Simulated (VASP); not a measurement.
# Hg₇S₈: saddle point by the improved dimer method

Hg₇S₈, defect, 15 atoms in the cell. PBE, improved dimer method; PAW potentials Hg, S (PBE set).

Path: a Hg atom hops into a neighbouring Hg vacancy; Atoms free in the vibrations (from 0): 0, 9, 11, 12, 14.

## Input

INCAR.step1:
```
SYSTEM = Hg7S8
PREC = Accurate
ENCUT = 300
EDIFF = 1E-7
ISMEAR = 0
SIGMA = 0.05
LREAL = .FALSE.
LASPH = .TRUE.
NELM = 100
ALGO = Normal
LWAVE = .FALSE.
LCHARG = .FALSE.
ISYM = 0
KPAR = 4
IBRION = 2
NSW = 100
ISIF = 2
EDIFFG = -0.005
POTIM = 0.5
```

INCAR.step2, as INCAR.step1 but for:
```
- EDIFF = 1E-7
- EDIFFG = -0.005
+ EDIFF = 1E-6
+ EDIFFG = -0.02
```

INCAR.step3, as INCAR.step2 but for:
```
- IBRION = 2
- NSW = 100
- ISIF = 2
- POTIM = 0.5
+ IBRION = 44
+ NSW = 300
```

INCAR.step4, as INCAR.step3 but for:
```
- EDIFF = 1E-6
- IBRION = 44
- NSW = 300
- EDIFFG = -0.02
+ EDIFF = 1E-7
+ IBRION = 5
+ NFREE = 2
+ POTIM = 0.015
+ NSW = 1
```

KPOINTS:
```
k-points
0
Gamma
  2 2 2
```

POSCAR.step1:
```
Hg7S8
1.0
    0.0000000000      5.8517000000      5.8517000000
    5.8517000000      0.0000000000      5.8517000000
    5.8517000000      5.8517000000      0.0000000000
Hg S
7 8
Direct
    0.0000000000      0.0000000000      0.5000000000
    0.0000000000      0.5000000000      0.0000000000
    0.0000000000      0.5000000000      0.5000000000
    0.5000000000      0.0000000000      0.0000000000
    0.5000000000      0.0000000000      0.5000000000
    0.5000000000      0.5000000000      0.0000000000
    0.5000000000      0.5000000000      0.5000000000
    0.3750000000      0.3750000000      0.3750000000
    0.3750000000      0.3750000000      0.8750000000
    0.3750000000      0.8750000000      0.3750000000
    0.3750000000      0.8750000000      0.8750000000
    0.8750000000      0.3750000000      0.3750000000
    0.8750000000      0.3750000000      0.8750000000
    0.8750000000      0.8750000000      0.3750000000
    0.8750000000      0.8750000000      0.8750000000
```

POSCAR.step2:
```
Hg7S8
1.0
    0.0000000000      5.8517000000      5.8517000000
    5.8517000000      0.0000000000      5.8517000000
    5.8517000000      5.8517000000      0.0000000000
Hg S
7 8
Direct
    0.0000000000      0.0000000000      0.0000000000
    0.0000000000      0.5000000000      0.0000000000
    0.0000000000      0.5000000000      0.5000000000
    0.5000000000      0.0000000000      0.0000000000
    0.5000000000      0.0000000000      0.5000000000
    0.5000000000      0.5000000000      0.0000000000
    0.5000000000      0.5000000000      0.5000000000
    0.3750000000      0.3750000000      0.3750000000
    0.3750000000      0.3750000000      0.8750000000
    0.3750000000      0.8750000000      0.3750000000
    0.3750000000      0.8750000000      0.8750000000
    0.8750000000      0.3750000000      0.3750000000
    0.8750000000      0.3750000000      0.8750000000
    0.8750000000      0.8750000000      0.3750000000
    0.8750000000      0.8750000000      0.8750000000
```

POSCAR.step3:
```
Hg7S8                                   
1.0
    0.0000000000      5.8517000000      5.8517000000
    5.8517000000      0.0000000000      5.8517000000
    5.8517000000      5.8517000000      0.0000000000
Hg S
7 8
Direct
    1.0219853166      1.0369433492      0.7029687436
    0.9904518323      0.5031388158      0.9842138583
    0.9883411190      0.5115945095      0.4799173275
    0.4978064901      0.9953211509      0.9922537898
    0.5136772781      0.9856217402      0.4824608896
    0.5069580028      0.5041651359      0.9776637984
    0.5039439567      0.5080899993      0.4788109349
    0.3727326120      0.3761513856      0.3625392299
    0.3781056118      0.3760443949      0.8567316197
    0.3693667562      0.8802217559      0.3537597189
    0.3701345343      0.8790185301      0.8605687557
    0.8788617517      0.3695817313      0.3563685368
    0.8834645030      0.3593818205      0.8626369160
    0.8881409303      0.8814936177      0.3472586549
    0.8360675353      0.8382079465      0.8931375053

    0.6729187913      0.6729198564      0.0001963051
   -0.0106206247     -0.0104247604      0.0000012263
   -0.0857063905     -0.0855097461      0.0000005147
   -0.0104238494     -0.0106201488     -0.0000003920
   -0.0855134555     -0.0857068114     -0.0000010023
   -0.0480666332     -0.0480659956     -0.0376404804
   -0.0480638532     -0.0480662654      0.0374446806
   -0.0413770092     -0.0413768608     -0.0000287723
   -0.0547547898     -0.0547549972     -0.0000301667
   -0.0275487122     -0.0685838905     -0.0271778659
   -0.0685200001     -0.0276107833      0.0271721605
   -0.0685808747     -0.0275514227     -0.0271740763
   -0.0276116879     -0.0685188822      0.0271728827
   -0.0004064254     -0.0004052344      0.0000332078
   -0.0957244854     -0.0957240575      0.0000317781
```

POSCAR.step4:
```
Hg7S8
1.0
    0.0000000000      5.8517000000      5.8517000000
    5.8517000000      0.0000000000      5.8517000000
    5.8517000000      5.8517000000      0.0000000000
Hg S
7 8
Selective dynamics
Direct
    0.0322691649      0.0332445751      0.6957422649  T T T
    0.9947358074      0.4485253503      0.0105662786  F F F
    0.9864807271      0.5615117975      0.4589870238  F F F
    0.4476710246      0.9945420651      0.0118138330  F F F
    0.5605910603      0.9864685958      0.4612845989  F F F
    0.5112910876      0.5108443701      0.9701511381  F F F
    0.5088702497      0.5092269980      0.4770633432  F F F
    0.3840499244      0.3844384042      0.3487635457  F F F
    0.3687787209      0.3685694414      0.8651640929  F F F
    0.3492021465      0.8875067317      0.3949484684  T T T
    0.3465131530      0.8877436630      0.8362567603  F F F
    0.8872845374      0.3496248329      0.3942200254  T T T
    0.8878770308      0.3471308002      0.8353442652  T T T
    0.9151220573      0.9157148508      0.3206007402  F F F
    0.8193015385      0.8198834073      0.9103839006  T T T
```

POSCAR.step5:
```
Hg7S8
1.0
    0.0000000000      5.8517000000      5.8517000000
    5.8517000000      0.0000000000      5.8517000000
    5.8517000000      5.8517000000      0.0000000000
Hg S
7 8
Selective dynamics
Direct
    0.9869482413      0.9869482181      0.5130515640  T T T
    0.9869482965      0.5130514866      0.9869484567  F F F
    0.9869484203      0.5130520741      0.5130518923  F F F
    0.5130514325      0.9869482198      0.9869483767  F F F
    0.5130519831      0.9869483812      0.5130518870  F F F
    0.5130516998      0.5130517882      0.9869486862  F F F
    0.4999999665      0.5000000440      0.4999999414  F F F
    0.3738453705      0.3738452795      0.3738454330  F F F
    0.3738454132      0.3738453513      0.8784636784  F F F
    0.3738454022      0.8784637229      0.3738453548  T T T
    0.3502284037      0.8832571473      0.8832570981  F F F
    0.8784637482      0.3738453543      0.3738454164  T T T
    0.8832571693      0.3502284218      0.8832571594  T T T
    0.8832573377      0.8832573569      0.3502279110  F F F
    0.8832571150      0.8832571539      0.8832571446  T T T
```

Commands (each step's output is kept before the next begins):
```
cat potpaw_PBE.64/Hg/POTCAR potpaw_PBE.64/S/POTCAR > POTCAR
cp INCAR.step1 INCAR
cp POSCAR.step1 POSCAR
mpirun -np 4 vasp_std > vasp.out
cp INCAR.step2 INCAR
cp POSCAR.step2 POSCAR
mpirun -np 4 vasp_std > vasp.out
# the block under the positions in POSCAR is the starting axis: the straight line between the two relaxed ends
cp INCAR.step3 INCAR
cp POSCAR.step3 POSCAR
mpirun -np 4 vasp_std > vasp.out
# POSCAR: the saddle point
cp INCAR.step4 INCAR
cp POSCAR.step4 POSCAR
mpirun -np 4 vasp_std > vasp.out
# POSCAR: the relaxed minimum
cp POSCAR.step5 POSCAR
mpirun -np 4 vasp_std > vasp.out
```

## Result

- Barrier (eV): 0.852
- Barrier with zero-point energies (eV): 0.830
- Imaginary frequency (cm⁻¹): 68
- Imaginary modes at the saddle: 1
- Attempt frequency (THz): 22.5
- Force evaluations of the dimer: 100
- Largest force left (eV/Å): 0.0197
- Ionic steps, all stages: 180
- Electronic steps, all stages: 1324

Vibrations (cm⁻¹; a negative value is imaginary):

| Mode | Minimum | Saddle |
|---|---|---|
| 1 | 259 | 268 |
| 2 | 247 | 261 |
| 3 | 242 | 221 |
| 4 | 238 | 218 |
| 5 | 232 | 210 |
| 6 | 216 | 206 |
| 7 | 207 | 192 |
| 8 | 196 | 181 |
| 9 | 193 | 166 |
| 10 | 182 | 159 |
| 11 | 178 | 148 |
| 12 | 169 | 61 |
| 13 | 73 | 47 |
| 14 | 48 | 26 |
| 15 | 41 | -68 |

Harmonic rate, classical:

| Temperature (K) | Jumps per second |
|---|---|
| 300 | 0.11 |
| 600 | 1.6e+06 |
| 900 | 3.8e+08 |

The cell is HgS (16 atoms) with one Hg atom missing.

Limits: the run has no spin polarisation, which an open-shell defect would need; the cell holds 15 atoms, so the vacancy or interstitial meets its own images and the barrier isn't that of a lone defect; the attempt frequency counts five atoms alone, the hopping one and four around it, while all others are held.

VASP 6.6.1 took 2414 s on 4 cores (Intel Xeon 6975P-C (Granite Rapids)), a shared host.
